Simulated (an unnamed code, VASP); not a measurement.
# GaP: VASP beside the unnamed code, part 2 of 2

One calculation is typed for both programs; each brings its own data sets. How far apart do they land? The cell is taken from a series of runs on this material, whose earlier steps may have relaxed, scaled, displaced or heated it; both programs get it as it stands.

VASP 6.6.1 and the unnamed code.

So far: Starting point; VASP: zone-centre phonons, LDA, pair 1.

### 3. The unnamed code: zone-centre phonons, LDA, pair 1

Level of this step: the unnamed code beside VASP: Kohn-Sham DFT, plane waves, LDA (unnamed code).

The unnamed code runs on its PAW soft_1 files.

The same cell, functional (in two slightly different forms) and mesh now go to the unnamed code, which takes its cutoff from its data sets.

input.yaml reads:

```yaml
crystal:
  lattice:
    - [3.7117878618, 0.0, 0.0]
    - [-1.8558939309, 3.2145025818, 0.0]
    - [0.0, 0.0, 24.6]
  atoms:
    - { symbol: Ga, position: [0.3333333333, 0.6666666667, 0.4163564044] }
    - { symbol: P, position: [0.6666666667, 0.3333333333, 0.3966517257] }
  periodic: [true, true, false]
kpoints:
  mp_grid: { grid: [9, 9, 1] }
hamiltonian:
  xc: lda
  pseudopotentials: { kind: paw, paw: { folder: soft_1 }, xc_functional: pbe }
scf:
  occupations: { method: fixed }
output:
  eigenvalues: true
phonons:
  method: dfpt
```

Command:

```bash
dft run input.yaml --threads 4 --pin off --max-ram 16384MiB --backend cpu --events-out ev --progress --plain --runs-dir out
```

Numbers of over 12 decimals in the logs are rounded to 6 here.

Log:

```text
Engine: dft, aarch64-unknown-linux-gnu
Pseudopotentials: kind: paw
Pseudopotential: Ga, paw, valence charge 13, recommended cutoff 420 eV (normal), soft_1/Ga.paw
Pseudopotential: P, paw, valence charge 5, recommended cutoff 420 eV (normal), soft_1/P.paw
Functional definition: SPW92
  exchange = slater_x
  correlation = pw_c
Crystal: 2 atoms, lattice volume = 293.516 Å³
Basis set: ecut = 420 eV, 5795 PW (Γ), exchange–correlation on 50×50×360 points (8 copies of the dense FFT grid, shifted against one another)
Bands: 13, of which v1, the nominal top of the filled ones, is band 9 counted from 1 (8 counted from 0)
Symmetry: 6 space group operations
k-points: 25 of 81 (irreducible under 2 space group operations, time reversal used)
Non-local potential: Ga, projectors of the file, l = 0: 2, l = 1: 2, l = 2: 3, l = 3: 1
Non-local potential: P, projectors of the file, l = 0: 2, l = 1: 2, l = 2: 1
PAW form: soft (Blöchl's): semilocal exchange-correlation on the pseudo side does not see the compensation charge
PAW frozen core: Ga, regenerated for the run's functional, and the local potential with it (the file was generated under x = pbe(κ = 0.804, μ = 0.219515), c = pbe(β = 0.066725))
PAW frozen core: P, regenerated for the run's functional, and the local potential with it (the file was generated under x = pbe(κ = 0.804, μ = 0.219515), c = pbe(β = 0.066725))
PAW one-centre angular grid: Ga, 590 points (default); XC on 64 Gauss nodes
PAW one-centre angular grid: P, 110 points (default); XC on 64 Gauss nodes
Initial density: superposition of atomic densities (neutral atoms: chi_scale 0, normalization atom)
Initial wavefunctions: pseudopotential atomic-orbital guess
Functional: x = slater, c = lda
SCF iter   1: F=—  HF=-4433.131423 eV  |F-HF|=—  |Δ(HF+E_count)|=         —  Δρ=1.88e-2  dr2=1.81e0  ethr=3.10e-3  ⟨swp⟩=8.0  Hψ=2271  notcnv=0  defer=49
preconditioner: auto → none  [insulator: Δε(μ)=2.733 eV  Ē_g=14.892 eV  n_scr=12 (ndim 8)  ℏωp=9.2 eV  f_vac=0.777  ε∞_Penn≈1.4]
SCF iter   2: F=—  HF=-4432.778260 eV  |F-HF|=—  |Δ(HF+E_count)|=   3.53e-1  Δρ=1.05e-2  dr2=1.14e0  ethr=3.10e-3  ⟨swp⟩=4.4  Hψ=998  notcnv=0  defer=46
SCF iter   3: F=—  HF=-4432.629340 eV  |F-HF|=—  |Δ(HF+E_count)|=   1.49e-1  Δρ=5.96e-3  dr2=3.42e-1  ethr=3.10e-3  ⟨swp⟩=5.0  Hψ=1179  notcnv=0  defer=50
SCF iter   4: F=—  HF=-4432.571403 eV  |F-HF|=—  |Δ(HF+E_count)|=   5.79e-2  Δρ=2.93e-3  dr2=3.99e-2  ethr=1.90e-3  ⟨swp⟩=2.6  Hψ=490  notcnv=0  defer=50
SCF iter   5: F=—  HF=-4432.564817 eV  |F-HF|=—  |Δ(HF+E_count)|=   6.59e-3  Δρ=8.90e-4  dr2=1.26e-3  ethr=2.22e-4  ⟨swp⟩=3.9  Hψ=733  notcnv=0  defer=50
SCF iter   6: F=—  HF=-4432.564882 eV  |F-HF|=—  |Δ(HF+E_count)|=   6.49e-5  Δρ=1.89e-4  dr2=5.86e-5  ethr=6.97e-6  ⟨swp⟩=3.1  Hψ=768  notcnv=0  defer=50
SCF iter   7: F=—  HF=-4432.564896 eV  |F-HF|=—  |Δ(HF+E_count)|=   1.38e-5  Δρ=7.35e-5  dr2=3.89e-5  ethr=3.25e-7  ⟨swp⟩=3.6  Hψ=792  notcnv=0  defer=50
SCF iter   8: F=—  HF=-4432.564889 eV  |F-HF|=—  |Δ(HF+E_count)|=   6.75e-6  Δρ=1.72e-5  dr2=2.87e-6  ethr=2.16e-7  ⟨swp⟩=2.6  Hψ=557  notcnv=0  defer=50
SCF iter   9: F=—  HF=-4432.564886 eV  |F-HF|=—  |Δ(HF+E_count)|=   2.55e-6  Δρ=2.08e-6  dr2=4.29e-8  ethr=1.59e-8  ⟨swp⟩=3.0  Hψ=557  notcnv=0  defer=50
SCF iter  10: F=—  HF=-4432.564890 eV  |F-HF|=—  |Δ(HF+E_count)|=   3.39e-6  Δρ=3.27e-7  dr2=7.22e-10  ethr=2.38e-10  ⟨swp⟩=3.3  Hψ=767  notcnv=0  defer=46
SCF iter  11: F=-4432.564890 eV  HF=-4432.564890 eV  |F-HF|=2.73e-11  |Δ(HF+E_count)|=  3.46e-11  Δρ=1.08e-7  dr2=3.46e-11  ethr=1.00e-12  ⟨swp⟩=21.2  Hψ=3676  notcnv=0
SCF 1 converged in 11 iterations: F = -4432.564890 eV  dr2 = 3.46e-11
  greatest PAW one-centre occupation: 0.995 electrons in one spin orbital (limit 2), on the Ga atom at site 0 (counted from 0), in its partial waves of l = 2
DFPT response loops at Γ: preconditioner auto → none (the input reference at scf.mixing.eps_inf says where Resta's filter doesn't serve); β = 0.50; Broyden in place of MSR1
SCF converged after 11 iterations
Free energy (F): -4432.564890 eV
Harris-Foulkes:  -4432.564890 eV  (|F-HF|=2.73e-11)
Internal energy: -4432.564890 eV  (E = F + TS)
E sigma→0 (E₀):  -4432.564890 eV
Fermi energy:    -5.528569 eV
--- Per-component energies (eV) ---
  E_band       = -279.075185
  E_kinetic    = 182.019022
  E_local      = -15153.442060  (includes V_loc(G=0)·N_el)
  E_nonlocal   = -58.047866
  E_hartree    = 7641.726994
  E_xc         = -135.485247
  E_vxc        = -117.867332  (∫ρ·V_xc dr)
  E_paw        = -2443.113047  (= ΣΔE_a)
  E_vpaw       = -415.190422  (= ΣTr[D̂ρ^β])
  E_aug_tail   = -0.000211  (compensation charges beyond the density's cutoff)
  E_ewald      = 5531.931693
  E_core_change = 1.845833  (= ΣΔE_core)
  E_smearing   = -0.000000  (= −TS)
  E_closure    = 0.000000  (closes the sum)
  Σ components = -4432.564890   (vs F -4432.564890, Δ=0.00e0)
--- Band table (eV; the first three rows and the last of 25) ---
  k-point 0: bands = [... 5 lower, -16.9366, -8.2143, -5.5674, -5.5674, -2.8511, -1.7870 (-1.7870°), -0.2849, -0.2778]
  k-point 1: bands = [... 5 lower, -16.7925, -8.1059, -6.6806, -5.8567, -2.3634, -1.4343 (-1.4343°), -0.2751, -0.0771]
  k-point 2: bands = [... 5 lower, -16.3654, -8.7799, -7.4515, -6.4418, -2.2272, -1.6365 (-1.6365°), 0.2387, 0.4479]
  k-point 24: bands = [... 5 lower, -15.3189, -10.8159, -8.3128, -6.4421, -2.6159, 0.1283 (0.1283°), 0.4441, 1.1955]
  ° read free of the cell's end (the report's vacuum.weakly_bound_levels)
--- Phonons (Γ-DFPT): 4 representative perturbations + reference, on 25 of 81 k-points (Σ response iterations 14) ---
  k mesh reduced under 2 symmetry operations, with k and −k counted as one. Each operation leaves every solved perturbation unchanged. A smaller set is not used because it would not reduce the number of displacements times k-points to solve
  ASR residual: 1.246e-4 → 0.000e0 eV/Å²; symmetrization residual: 6.503e-6 eV/Å²
  ASR residual per site (eV/Å²): 1.25e-4 8.41e-5
  Γ frequencies (cm⁻¹): 0.00 0.00 0.00 169.78 465.08 465.08
  non-analytic LO–TO correction: not included (Born effective charges unavailable; polar crystals: no LO–TO splitting at Γ)
```

It took 11 s on 4 threads of Arm Neoverse V2, shared host; peak memory 0.71 GiB.

### 4. Differences

Known differences besides the potentials themselves: fixed occupations in the unnamed code, narrow Gaussian smearing in VASP; the unnamed code cuts the interaction across the vacuum, VASP repeats the sheet without a dipole correction; the cutoff is 420 eV in the unnamed code and 500 eV in VASP; VASP's log shows a relativistic correction to its local exchange, the unnamed code's none. Total energies have different zeros and are not compared.

Compared:

| quantity | unnamed code | VASP | difference |
| --- | --- | --- | --- |
| optical mode 1 (cm⁻¹) | 169.8 | 170.4 | -0.36 % |
| optical mode 2 to 3 (cm⁻¹) | 465.1 | 464.0 | +0.23 % |

Modes are paired by rising frequency, not by their patterns, so a pair may set unlike modes beside each other; they are those without the splitting of longitudinal modes. Where the cell holds vacuum, a pressure given here is an average over it and none of the material.

### 5. The unnamed code: zone-centre phonons, LDA, pair 2

Second derivatives magnify differences that forces hide, and they need a tight electronic threshold.

The cell is taken from a series of runs on this material, whose earlier steps may have relaxed, scaled, displaced or heated it; both programs get it as it stands.

input.yaml, the sections that differ from step 3:

```yaml
crystal:
  lattice:
    - [3.7500537161, 0.0, 0.0]
    - [-1.875026858, 3.2476417837, 0.0]
    - [0.0, 0.0, 24.6]
  atoms:
    - { symbol: Ga, position: [0.3333333333, 0.6666666667, 0.4153884812] }
    - { symbol: P, position: [0.6666666667, 0.3333333333, 0.3976196489] }
  periodic: [true, true, false]
# kpoints, hamiltonian, scf, output, phonons: as in step 3
```

Log:

```text
[...]
Crystal: 2 atoms, lattice volume = 299.599 Å³
Basis set: ecut = 420 eV, 5879 PW (Γ), exchange–correlation on 54×54×360 points (8 copies of the dense FFT grid, shifted against one another)
Bands: 13, of which v1, the nominal top of the filled ones, is band 9 counted from 1 (8 counted from 0)
Symmetry: 6 space group operations
k-points: 25 of 81 (irreducible under 2 space group operations, time reversal used)
[...]
k-point 2: bands = [... 5 lower, -16.3531, -8.8851, -7.4173, -6.5850, -2.3436, -1.6272 (-1.6272°), 0.1637, 0.4150]
  k-point 24: bands = [... 5 lower, -15.3458, -10.8979, -8.3823, -6.4185, -2.6017, -0.0820 (-0.0820°), 0.3284, 1.0333]
  ° read free of the cell's end (the report's vacuum.weakly_bound_levels)
[...]
ASR residual: 1.196e-4 → 0.000e0 eV/Å²; symmetrization residual: 6.906e-6 eV/Å²
  ASR residual per site (eV/Å²): 1.20e-4 6.59e-5
  Γ frequencies (cm⁻¹): 0.00 0.00 0.00 152.69 456.85 456.85
[...]
[key lines of the parts left out:]
SCF converged after 11 iterations
Free energy (F): -4432.603079 eV
Fermi energy:    -5.536960 eV
```

Wall time 11 s (4 threads of Arm Neoverse V2, shared host); peak memory 0.73 GiB.

### 6. VASP: zone-centre phonons, LDA, pair 2

The same cell, functional (in two slightly different forms) and mesh now go to VASP, with its own data sets.

INCAR reads:

```
SYSTEM = GaP
PREC = Accurate
ENCUT = 500
EDIFF = 1E-08
NELM = 120
ISMEAR = 0
SIGMA = 0.01
LREAL = .FALSE.
ALGO = Normal
GGA = PW92
NBANDS = 15
LORBIT = 11
LWAVE = .FALSE.
LCHARG = .FALSE.
ISIF = 2
IBRION = 8
LASPH = .TRUE.
GGA_COMPAT = .FALSE.
EFERMI = MIDGAP
NELMDL = -8
KPAR = 2
```

POSCAR reads:

```
GaP
1.0
    3.7500537161      0.0000000000      0.0000000000
   -1.8750268580      3.2476417837      0.0000000000
    0.0000000000      0.0000000000     24.6000000000
Ga P
1 1
Direct
    0.3333333333      0.6666666667      0.4153884812
    0.6666666666      0.3333333334      0.3976196489
```

KPOINTS reads:

```
Automatic mesh
0
Gamma
9 9 1
0 0 0
```

Potentials, in the order of the species: Ga_d and P (LDA family, release 64).

Command:

```bash
mpirun -np 2 vasp_std
```

Log:

```text
[banner, memory and clock lines left out]
running    2 mpi-ranks, on    1 nodes
[...]
[... a notice as in an earlier step ...]

 LDA part: xc-table for (Slater(with rela. corr.)+PW92), standard interpolation
 POSCAR, INCAR and KPOINTS ok, starting setup
[...]
entering main loop
       N       E                     dE             d eps       ncg     rms          rms(c)
DAV:   1     0.783134426081E+02    0.78313E+02   -0.72042E+03   440   0.866E+02
DAV:   2    -0.169227951594E+01   -0.80006E+02   -0.76714E+02   437   0.175E+02
DAV:   3    -0.957614703625E+01   -0.78839E+01   -0.78522E+01   481   0.570E+01
DAV:   4    -0.988192868059E+01   -0.30578E+00   -0.30558E+00   538   0.124E+01
[...]
DAV:  29    -0.928292427033E+01   -0.33805E-07   -0.35977E-10   355   0.135E-04    0.466E-05
DAV:  30    -0.928292428792E+01   -0.17591E-07   -0.22265E-10   299   0.959E-05    0.692E-05
DAV:  31    -0.928292429374E+01   -0.58199E-08   -0.10516E-11   348   0.551E-05
   1 F= -.92829243E+01 E0= -.92829243E+01  d E =0.000000E+00
[...]
RMM:  11    -0.486683960844E-01   -0.30941E-06   -0.21509E-09  2617   0.159E-04    0.576E-06
RMM:  12    -0.486684274570E-01   -0.31373E-07    0.23293E-10  2655   0.702E-05    0.439E-06
RMM:  13    -0.486684215089E-01    0.59481E-08   -0.57494E-10  2640   0.331E-05    0.957E-07
 first order change of Fermi-energy   0.10949E-03
 force on displaced ion       2 direction 1 : -16.384   0.002   0.000
 Linear response progress:
  Degree of freedom:   4/  4
       N       E                     dE             d eps       ncg     rms          rms(c)
RMM:   1    -0.693547895704E-01   -0.69355E-01    0.38158E-02   766   0.143E+00
RMM:   2    -0.692714687183E-01    0.83321E-04   -0.37910E-03   664   0.398E-01    0.588E-02
RMM:   3    -0.693356093798E-01   -0.64141E-04   -0.41660E-04   738   0.142E-01    0.380E-02
RMM:   4    -0.693561581778E-01   -0.20549E-04   -0.46113E-05   771   0.479E-02    0.242E-02
[...]
RMM:  15    -0.693527167631E-01   -0.42663E-07   -0.60162E-10   777   0.600E-05    0.101E-05
RMM:  16    -0.693527440003E-01   -0.27237E-07   -0.18427E-10   723   0.373E-05    0.694E-06
RMM:  17    -0.693527414146E-01    0.25857E-08   -0.16458E-10   754   0.269E-05    0.300E-06
 first order change of Fermi-energy   0.52339E+00
 force on displaced ion       2 direction 3 :  -0.000   0.000  -1.844
 Linear response finished
```

Parts of OUTCAR (step 6):

```text
  Total        1.4915770      1.4915770     -0.0046599      0.0000000      0.0000000      0.0000000
  in kB        7.9765583      7.9765583     -0.0249200      0.0000000      0.0000000      0.0000000
  external PRESSURE =       5.3093988 kB  Pullay stress =       0.0000000 kB

 POSITION                                       TOTAL-FORCE (eV/Angst)
 -----------------------------------------------------------------------------------
     -0.00000      2.16509     10.21856         0.000000     -0.000000      0.003291
      1.87503      1.08255      9.78144        -0.000000      0.000000     -0.003291
 -----------------------------------------------------------------------------------
    total drift:                               -0.000000      0.000000      0.000149

[... 1 part as in an earlier step ...]

[... 1 further part left out ...]
```

### 7. Side by side

Compared:

| quantity | unnamed code | VASP | difference |
| --- | --- | --- | --- |
| optical mode 1 (cm⁻¹) | 152.7 | 152.9 | -0.13 % |
| optical mode 2 to 3 (cm⁻¹) | 456.9 | 455.9 | +0.20 % |

Modes are paired by rising frequency, not by their patterns, so a pair may set unlike modes beside each other; they are those without the splitting of longitudinal modes. Where the cell holds vacuum, a pressure given here is an average over it and none of the material.

### 8. VASP: zone-centre phonons, LDA, pair 3

Second derivatives magnify differences that forces hide, and they need a tight electronic threshold.

INCAR is that of step 6.

POSCAR reads:

```
GaP
1.0
    3.7117878619      0.0000000000      0.0000000000
   -1.8558939309      3.3139201874      0.0000000000
    0.0000000000      0.0000000000     24.6000000000
Ga P
1 1
Direct
    0.3351342204      0.6702684409      0.4149210773
    0.6648657795      0.3297315591      0.3980870528
```

KPOINTS is that of step 6.

Command:

```bash
mpirun -np 2 vasp_std
```

Log:

```text
[... set-up lines as in an earlier step ...]
 entering main loop
       N       E                     dE             d eps       ncg     rms          rms(c)
DAV:   1     0.795002476457E+02    0.79500E+02   -0.72025E+03   894   0.864E+02
DAV:   2    -0.143957381734E+01   -0.80940E+02   -0.76682E+02   919   0.176E+02
DAV:   3    -0.951744739197E+01   -0.80779E+01   -0.80299E+01   977   0.578E+01
DAV:   4    -0.987042211146E+01   -0.35297E+00   -0.35249E+00  1103   0.131E+01
[...]
DAV:  29    -0.928766129371E+01   -0.33962E-07   -0.42863E-10   753   0.103E-04    0.368E-05
DAV:  30    -0.928766130883E+01   -0.15115E-07   -0.19701E-10   676   0.953E-05    0.910E-05
DAV:  31    -0.928766131347E+01   -0.46366E-08   -0.26204E-11   704   0.699E-05
   1 F= -.92876613E+01 E0= -.92876613E+01  d E =0.000000E+00
 Linear response reoptimize wavefunctions to high precision
DAV:   1    -0.928766131422E+01   -0.75852E-09    0.58944E-11   774   0.282E-05
DAV:   2    -0.928766131418E+01    0.44565E-10    0.74223E-11   746   0.161E-05
 Linear response DOF=           6
 Linear response progress:
[...]
RMM:  12    -0.489532781726E-01    0.51602E-07   -0.56773E-10  1569   0.108E-04    0.182E-05
RMM:  13    -0.489533127961E-01   -0.34623E-07    0.16654E-09  1520   0.638E-05    0.451E-06
RMM:  14    -0.489533204965E-01   -0.77005E-08   -0.15724E-09  1510   0.371E-05    0.285E-06
 first order change of Fermi-energy   0.82907E+00
 force on displaced ion       2 direction 2 :  -0.000 -15.968  -0.111
 Linear response progress:
  Degree of freedom:   6/  6
       N       E                     dE             d eps       ncg     rms          rms(c)
RMM:   1    -0.690366933872E-01   -0.69037E-01    0.38783E-02  1622   0.141E+00
RMM:   2    -0.690143586304E-01    0.22335E-04   -0.40714E-03  1411   0.408E-01    0.570E-02
RMM:   3    -0.690861239671E-01   -0.71765E-04   -0.40296E-04  1532   0.138E-01    0.373E-02
RMM:   4    -0.691093185827E-01   -0.23195E-04   -0.47839E-05  1624   0.484E-02    0.240E-02
[...]
RMM:  14    -0.691063837094E-01   -0.14850E-07   -0.20985E-09  1487   0.101E-04    0.211E-05
RMM:  15    -0.691064018576E-01   -0.18148E-07   -0.95539E-10  1561   0.709E-05    0.152E-05
RMM:  16    -0.691064046434E-01   -0.27858E-08   -0.17565E-10  1595   0.402E-05    0.608E-06
 first order change of Fermi-energy   0.58332E+00
 force on displaced ion       2 direction 3 :  -0.000  -0.108  -1.653
 Linear response finished
```

OUTCAR, selected parts (step 8):

```text
  Total        1.6657953      0.5719736     -0.0053653      0.0000000     -0.0001898     -0.0000000
  in kB        8.8200677      3.0284911     -0.0284085      0.0000000     -0.0010051     -0.0000000
  external PRESSURE =       3.9400501 kB  Pullay stress =       0.0000000 kB

 POSITION                                       TOTAL-FORCE (eV/Angst)
 -----------------------------------------------------------------------------------
     -0.00000      2.22122     10.20706        -0.000000     -0.001182      0.003778
      1.85589      1.09270      9.79294         0.000000      0.001182     -0.003778
 -----------------------------------------------------------------------------------
    total drift:                               -0.000000     -0.000846     -0.000254

[... 2 further parts left out ...]
```

### 9. The unnamed code: zone-centre phonons, LDA, pair 3

The same cell, functional (in two slightly different forms) and mesh now go to the unnamed code, which takes its cutoff from its data sets.

The cell is taken from a series of runs on this material, whose earlier steps may have relaxed, scaled, displaced or heated it; both programs get it as it stands.

input.yaml, the sections that differ from step 5:

```yaml
crystal:
  lattice:
    - [3.7117878619, 0.0, 0.0]
    - [-1.8558939309, 3.3139201874, 0.0]
    - [0.0, 0.0, 24.6]
  atoms:
    - { symbol: Ga, position: [0.3351342204, 0.6702684409, 0.4149210773] }
    - { symbol: P, position: [0.6648657796, 0.3297315591, 0.3980870528] }
  periodic: [true, true, false]
# kpoints, hamiltonian, scf, output, phonons: as in step 5
```

Command:

```bash
dft run input.yaml --threads 4 --pin off --max-ram 16384MiB --backend cpu --events-out ev --progress --plain --runs-dir out
```

Log:

```text
zone centre: on kpoints.mp_grid the ground state, and the responses unless they are solved on pairs of k-points, stand on 25 of the mesh's 81 k-points, reduced under 2 symmetry operations, with k and −k counted as one. Each operation leaves every solved displacement unchanged or reverses it
[...]
Crystal: 2 atoms, lattice volume = 302.594 Å³
[...]
k-point 2: bands = [... 5 lower, -16.3641, -9.0663, -7.4178, -6.4555, -2.2296, -1.5776 (-1.5775°), 0.0409, 0.3832]
  k-point 24: bands = [... 5 lower, -15.3045, -10.9234, -8.4490, -6.3696, -2.5883, -0.4188, 0.1181, 0.8851]
  ° read free of the cell's end (the report's vacuum.weakly_bound_levels)
[...]
ASR residual: 2.368e-4 → 0.000e0 eV/Å²; symmetrization residual: 3.605e-6 eV/Å²
  ASR residual per site (eV/Å²): 2.37e-4 1.03e-4
  Γ frequencies (cm⁻¹): 0.00 0.00 0.00 144.51 450.89 452.42
[...]
[key lines of the parts left out:]
SCF converged after 11 iterations
Free energy (F): -4432.607847 eV
Fermi energy:    -5.539474 eV
```

It took 16 s on 4 threads of Arm Neoverse V2, shared host; peak memory 0.73 GiB.

### 10. Side by side

Compared:

| quantity | unnamed code | VASP | difference |
| --- | --- | --- | --- |
| optical mode 1 (cm⁻¹) | 144.5 | 144.4 | +0.10 % |
| optical mode 2 (cm⁻¹) | 450.9 | 449.8 | +0.24 % |
| optical mode 3 (cm⁻¹) | 452.4 | 451.4 | +0.22 % |

Modes are paired by rising frequency, not by their patterns, so a pair may set unlike modes beside each other; they are those without the splitting of longitudinal modes. Where the cell holds vacuum, a pressure given here is an average over it and none of the material.

### 11. Summary of results

| Quantity | Value |
| --- | --- |
| r.m.s. difference of the optical zone-centre modes, each program's sorted by frequency (zone-centre phonons, LDA, pair 1) | 0.94 cm⁻¹ |
| r.m.s. difference of the optical zone-centre modes, each program's sorted by frequency (zone-centre phonons, LDA, pair 2) | 0.77 cm⁻¹ |
| r.m.s. difference of the optical zone-centre modes, each program's sorted by frequency (zone-centre phonons, LDA, pair 3) | 0.86 cm⁻¹ |

**Reading.** The r.m.s. difference of the optical zone-centre modes, each program's sorted by frequency is 0.94 cm⁻¹ (zone-centre phonons, LDA, pair 1). Such differences can come from data sets, numerical settings and the points named under the comparisons, not from the functional's error against experiment.

[Lines on the potential files, build, host, timing and source positions are cut from VASP's logs without a mark.]

[Logs are printed without paths, hosts, clocks, repeated set-up lines and the standing remarks that a program may print on its own settings, such as how far it seeks lower states.]

[Hosts, paths, dates, database ids (printed as entryN), source tags and the programs' standing remarks are cut or masked in the printed files.]

[VASP runs that did not converge can be left out without a line of their own.]
